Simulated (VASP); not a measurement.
Method: PBE GGA, VASP's PBE PAW potentials (set 64) (plane waves; VASP).

VASP ran on this input.

**KPOINTS**
```
Automatic mesh
0
Gamma
8 5 1
0 0 0
```

### POSCAR
```
Tl(100) slab
1
    3.5929932520     0.0000000000     0.0000000000
    0.0000000000     5.6297146985     0.0000000000
    0.0000000000     0.0000000000    31.1346780349
Tl
10
Direct
  0.5000000000   0.5000000000   0.3167750000
  0.0000000000   0.0000000000   0.2834620000
  0.0000000000   0.5000000000   0.4167160000
  0.5000000000   0.0000000000   0.3834020000
  0.5000000000   0.5000000000   0.5166570000
  0.0000000000   0.0000000000   0.4833430000
  0.0000000000   0.5000000000   0.6165980000
  0.5000000000   0.0000000000   0.5832840000
  0.5000000000   0.5000000000   0.7165380000
  0.0000000000   0.0000000000   0.6832250000
```

**INCAR**
```
# general
SYSTEM  = Tl(100) slab
PREC    = Normal
ENCUT   = 400   # plane-wave cut-off (eV)
LREAL   = .False.
LASPH   = .True.   # aspherical one-centre terms

# electronic loop
EDIFF   = 1E-5
NELM    = 100   # most electronic steps
NELMIN  = 4
ALGO    = Normal
LMAXMIX = 4

# smearing
ISMEAR  = 1   # Methfessel-Paxton
SIGMA   = 0.1

# functional
GGA     = PE   # PBE

# ions
IBRION  = 2   # conjugate gradients
NSW     = 50
ISIF    = 2   # forces and stress, cell fixed
EDIFFG  = -0.03   # ionic stop

# output
LWAVE   = .True.
LCHARG  = .False.

# other
LDIPOL  = .True.
IDIPOL  = 3
DIPOL   = 0.5 0.5 0.5
```

POTCAR, in this order: Tl_d (PBE.64 set). Program: vasp_std.

Output of the run:

OUTCAR:
```
 ion  position               nearest neighbor table
   1  0.500  0.500  0.317-   2 3.50   2 3.50   2 3.50   2 3.50   4 3.50   4 3.50   3 3.59   3 3.59
  LATTYP: Found a simple orthorhombic cell.
 ALAT       =     3.5929932520
 B/A-ratio  =     1.5668592462
 C/A-ratio  =     8.6653872833
 Subroutine PRICEL returns:
 Original cell was already a primitive cell.
 Subroutine GETGRP returns: Found  8 space group operations
The static configuration has the point symmetry C_2v.
 The point group associated with its full space group is D_2h.
The dynamic configuration has the point symmetry C_2v.
 Subroutine INISYM returns: Found  8 space group operations
 Subroutine IBZKPT returns following result:
 Found     15 irreducible k-points:

 Following reciprocal coordinates:
            Coordinates               Weight
  0.000000  0.000000  0.000000      1.000000
  0.125000  0.000000  0.000000      2.000000
  0.250000  0.000000  0.000000      2.000000
  0.375000  0.000000  0.000000      2.000000
  0.500000  0.000000  0.000000      1.000000
  0.000000  0.200000  0.000000      2.000000
  0.125000  0.200000  0.000000      4.000000
...
```

OSZICAR:
```
       N       E                     dE             d eps       ncg     rms          rms(c)
DAV:   1     0.585919167856E+03    0.58592E+03   -0.57611E+04  3060   0.115E+03
DAV:   2     0.409113163970E+01   -0.58183E+03   -0.56448E+03  2582   0.253E+02
DAV:   3    -0.212721097843E+02   -0.25363E+02   -0.24750E+02  2618   0.388E+01
DAV:   4    -0.219692661279E+02   -0.69716E+00   -0.69427E+00  2664   0.564E+00
DAV:   5    -0.220094238662E+02   -0.40158E-01   -0.40156E-01  2910   0.128E+00    0.496E+00
DAV:   6    -0.217730799829E+02    0.23634E+00   -0.12057E+00  2604   0.978E+00    0.328E+00
DAV:   7    -0.217162451993E+02    0.56835E-01   -0.99949E-01  2552   0.609E+00    0.272E+00
DAV:   8    -0.215573614731E+02    0.15888E+00   -0.34047E-01  2558   0.412E+00    0.749E-01
DAV:   9    -0.215523966778E+02    0.49648E-02   -0.76905E-02  2646   0.146E+00    0.177E-01
DAV:  10    -0.215512904652E+02    0.11062E-02   -0.73195E-03  2592   0.539E-01    0.991E-02
DAV:  11    -0.215502835183E+02    0.10069E-02   -0.23502E-03  2578   0.286E-01    0.737E-02
DAV:  12    -0.215501491188E+02    0.13440E-03   -0.28445E-04  2598   0.672E-02    0.331E-02
DAV:  13    -0.215500207693E+02    0.12835E-03   -0.37268E-04  2226   0.439E-02    0.244E-02
DAV:  14    -0.215504222433E+02   -0.40147E-03   -0.17668E-04  1868   0.509E-02    0.116E-02
DAV:  15    -0.215506757945E+02   -0.25355E-03   -0.46220E-05  1742   0.295E-02    0.599E-03
DAV:  16    -0.215508597139E+02   -0.18392E-03   -0.14183E-05  1582   0.158E-02    0.430E-03
DAV:  17    -0.215509083482E+02   -0.48634E-04   -0.20658E-06  1546   0.101E-02    0.221E-03
DAV:  18    -0.215509570222E+02   -0.48674E-04   -0.86907E-06  1530   0.657E-03    0.129E-03
DAV:  19    -0.215509650508E+02   -0.80287E-05   -0.38747E-07  1512   0.550E-03
   1 F= -.21550965E+02 E0= -.21552234E+02  d E =-.215510E+02
       N       E                     dE             d eps       ncg     rms          rms(c)
DAV:   1    -0.215515120344E+02   -0.55501E-03   -0.31629E-01  2420   0.159E+00    0.340E-02
DAV:   2    -0.215518320638E+02   -0.32003E-03   -0.31450E-03  2522   0.247E-01    0.807E-03
DAV:   3    -0.215518425771E+02   -0.10513E-04   -0.72690E-05  2374   0.346E-02    0.935E-03
DAV:   4    -0.215518445079E+02   -0.19308E-05   -0.48301E-06  1442   0.141E-02
   2 F= -.21551845E+02 E0= -.21553104E+02  d E =-.879457E-03
       N       E                     dE             d eps       ncg     rms          rms(c)
DAV:   1    -0.215511834479E+02    0.65913E-03   -0.28487E+00  2346   0.478E+00    0.100E-01
DAV:   2    -0.215540153659E+02   -0.28319E-02   -0.28337E-02  2524   0.742E-01    0.257E-02
DAV:   3    -0.215540796801E+02   -0.64314E-04   -0.67301E-04  2652   0.108E-01    0.297E-02
DAV:   4    -0.215540786265E+02    0.10536E-05   -0.45982E-05  2056   0.434E-02
   3 F= -.21554079E+02 E0= -.21555297E+02  d E =-.311358E-02
       N       E                     dE             d eps       ncg     rms          rms(c)
DAV:   1    -0.215455266442E+02    0.85530E-02   -0.11408E+01  2340   0.958E+00    0.201E-01
DAV:   2    -0.215568613881E+02   -0.11335E-01   -0.11341E-01  2536   0.149E+00    0.531E-02
DAV:   3    -0.215571133922E+02   -0.25200E-03   -0.27506E-03  2628   0.225E-01    0.603E-02
DAV:   4    -0.215571104403E+02    0.29520E-05   -0.20205E-04  2560   0.902E-02    0.522E-02
DAV:   5    -0.215571302438E+02   -0.19804E-04   -0.38094E-05  1814   0.391E-02    0.167E-02
DAV:   6    -0.215571413902E+02   -0.11146E-04   -0.14881E-05  1682   0.206E-02    0.984E-03
DAV:   7    -0.215571430433E+02   -0.16531E-05   -0.29302E-06  1360   0.749E-03
   4 F= -.21557143E+02 E0= -.21558225E+02  d E =-.617799E-02
       N       E                     dE             d eps       ncg     rms          rms(c)
DAV:   1    -0.215109201069E+02    0.46221E-01   -0.45827E+01  2340   0.193E+01    0.421E-01
DAV:   2    -0.215561166868E+02   -0.45197E-01   -0.45245E-01  2538   0.298E+00    0.974E-02
DAV:   3    -0.215571332661E+02   -0.10166E-02   -0.10901E-02  2592   0.457E-01    0.112E-01
DAV:   4    -0.215571237330E+02    0.95331E-05   -0.82174E-04  2562   0.177E-01    0.980E-02
DAV:   5    -0.215571680695E+02   -0.44337E-04   -0.13856E-04  2278   0.687E-02    0.389E-02
DAV:   6    -0.215571966470E+02   -0.28578E-04   -0.53167E-05  1888   0.390E-02    0.177E-02
DAV:   7    -0.215572010396E+02   -0.43926E-05   -0.78108E-06  1504   0.121E-02
   5 F= -.21557201E+02 E0= -.21557952E+02  d E =-.623599E-02
       N       E                     dE             d eps       ncg     rms          rms(c)
DAV:   1    -0.215449421574E+02    0.12254E-01   -0.13238E+01  2346   0.104E+01    0.217E-01
DAV:   2    -0.215579109049E+02   -0.12969E-01   -0.13000E-01  2540   0.162E+00    0.555E-02
DAV:   3    -0.215582051525E+02   -0.29425E-03   -0.31177E-03  2568   0.253E-01    0.624E-02
DAV:   4    -0.215581946771E+02    0.10475E-04   -0.28102E-04  2592   0.108E-01    0.538E-02
DAV:   5    -0.215582144611E+02   -0.19784E-04   -0.49501E-05  1870   0.372E-02    0.161E-02
DAV:   6    -0.215582218535E+02   -0.73925E-05   -0.13882E-05  1592   0.147E-02
   6 F= -.21558222E+02 E0= -.21559152E+02  d E =-.725680E-02
       N       E                     dE             d eps       ncg     rms          rms(c)
DAV:   1    -0.215564247345E+02    0.17897E-02   -0.34762E+00  2346   0.547E+00    0.989E-02
DAV:   2    -0.215597062741E+02   -0.32815E-02   -0.32750E-02  2498   0.831E-01    0.272E-02
DAV:   3    -0.215597739214E+02   -0.67647E-04   -0.68984E-04  2790   0.101E-01    0.321E-02
DAV:   4    -0.215597755018E+02   -0.15803E-05   -0.23523E-05  1872   0.295E-02
   7 F= -.21559776E+02 E0= -.21560717E+02  d E =-.155365E-02
       N       E                     dE             d eps       ncg     rms          rms(c)
DAV:   1    -0.215571973377E+02    0.25766E-02   -0.40052E+00  2340   0.588E+00    0.105E-01
DAV:   2    -0.215609759397E+02   -0.37786E-02   -0.37732E-02  2512   0.894E-01    0.327E-02
DAV:   3    -0.215610469352E+02   -0.70996E-04   -0.79282E-04  2594   0.117E-01    0.354E-02
DAV:   4    -0.215610496342E+02   -0.26989E-05   -0.52018E-05  2120   0.469E-02
   8 F= -.21561050E+02 E0= -.21561973E+02  d E =-.282778E-02
```

### OUTCAR
```
------------------------ aborting loop because EDIFF is reached ----------------------------------------
  FORCE on cell =-STRESS in cart. coord.  units (eV):
  Direction    XX          YY          ZZ          XY          YZ          ZX
  --------------------------------------------------------------------------------------
  Total       -2.0149655      0.5769192     -0.7625014      0.0000000      0.0000000      0.0000000
  in kB       -5.1261467      1.4677037     -1.9398319      0.0000000      0.0000000      0.0000000
  external PRESSURE =      -1.8660916 kB  Pullay stress =       0.0000000 kB
  volume of cell :      629.78
      direct lattice vectors                 reciprocal lattice vectors
     3.592993252  0.000000000  0.000000000     0.278319476  0.000000000  0.000000000
     0.000000000  5.629714698  0.000000000     0.000000000  0.177628895  0.000000000
     0.000000000  0.000000000 31.134678035     0.000000000  0.000000000  0.032118527
 POSITION                                       TOTAL-FORCE (eV/Angst)
 -----------------------------------------------------------------------------------
      1.79650      2.81486      9.83915         0.000000      0.000000      0.021369
      0.00000      0.00000      8.91244         0.000000      0.000000      0.009359
      0.00000      2.81486     12.98659         0.000000      0.000000     -0.016056
      1.79650      0.00000     11.95484         0.000000      0.000000      0.024490
      1.79650      2.81486     16.07338         0.000000      0.000000      0.001866
      0.00000      0.00000     15.06130         0.000000      0.000000     -0.001866
      0.00000      2.81486     19.17984         0.000000      0.000000     -0.024490
      1.79650      0.00000     18.14808         0.000000      0.000000      0.016056
      1.79650      2.81486     22.22224         0.000000      0.000000     -0.009359
      0.00000      0.00000     21.29553         0.000000      0.000000     -0.021369
 -----------------------------------------------------------------------------------
    total drift:                                0.000000      0.000000      0.000000
  FREE ENERGIE OF THE ION-ELECTRON SYSTEM (eV)
  ---------------------------------------------------
  free  energy   TOTEN  =       -21.5610496342 eV

  energy  without entropy=      -21.5638195164  energy(sigma->0) =      -21.56197293

 reached required accuracy - stopping structural energy minimisation
```
(Selected blocks of OUTCAR.)

**CONTCAR**
```
Tl(100) slab
   1.00000000000000
     3.5929932519999999    0.0000000000000000    0.0000000000000000
     0.0000000000000000    5.6297146984999999    0.0000000000000000
     0.0000000000000000    0.0000000000000000   31.1346780348999985
  Tl
    10
Direct
     0.5000000000000000    0.5000000000000000    0.3160188865562394
     0.0000000000000000    0.0000000000000000    0.2862544278507741
     0.0000000000000000    0.5000000000000000    0.4171102549004121
     0.5000000000000000    0.0000000000000000    0.3839719214221535
     0.5000000000000000    0.5000000000000000    0.5162533003091426
     0.0000000000000000    0.0000000000000000    0.4837466996908575
     0.0000000000000000    0.5000000000000000    0.6160280785778464
     0.5000000000000000    0.0000000000000000    0.5828897450995878
     0.5000000000000000    0.5000000000000000    0.7137455721492260
     0.0000000000000000    0.0000000000000000    0.6839811134437606
```

OUTCAR:
```
 val. band max:        0.9669054446   @ k =   0.2500   0.2000   0.0000

 cond. band min:       1.0251271558   @ k =   0.2500   0.4000   0.0000


 Fermi energy:         1.0224434520

 k-point     1 :       0.0000    0.0000    0.0000
  band No.  band energies     occupation
      1     -10.7222      2.00000
      2     -10.7195      2.00000
      3     -10.6212      2.00000
      4     -10.5788      2.00000
      5     -10.5697      2.00000
      6     -10.5628      2.00000
      7     -10.5491      2.00000
      8     -10.5362      2.00000
      9     -10.5293      2.00000
     10     -10.5290      2.00000
     11     -10.5285      2.00000
     12     -10.4642      2.00000
     13     -10.4619      2.00000
     14     -10.4603      2.00000
     15     -10.4586      2.00000
     16     -10.4404      2.00000
     17     -10.4225      2.00000
     18     -10.4218      2.00000
     19     -10.4145      2.00000
     20     -10.4117      2.00000
     21     -10.3930      2.00000
     22     -10.3823      2.00000
     23     -10.3712      2.00000
     24     -10.3665      2.00000
     25     -10.3362      2.00000
     26     -10.3323      2.00000
     27     -10.3164      2.00000
     28     -10.3122      2.00000
     29     -10.3072      2.00000
     30     -10.3071      2.00000
     31     -10.3067      2.00000
     32     -10.2538      2.00000
     33     -10.2453      2.00000
     34     -10.2333      2.00000
     35     -10.2271      2.00000
     36     -10.2055      2.00000
     37     -10.1881      2.00000
     38     -10.1685      2.00000
     39     -10.1586      2.00000
     40     -10.1401      2.00000
     41     -10.1170      2.00000
     42     -10.0693      2.00000
     43     -10.0687      2.00000
     44     -10.0654      2.00000
     45     -10.0574      2.00000
     46     -10.0329      2.00000
     47     -10.0296      2.00000
     48     -10.0060      2.00000
     49      -9.9977      2.00000
     50      -9.9501      2.00000
     51      -8.2424      2.00000
...
```

Unless said otherwise, spin-orbit coupling is left out, though it shifts the bands of the heavy elements here.

The cell is a thin slab with vacuum, built from Tl (hcp): (100) face.
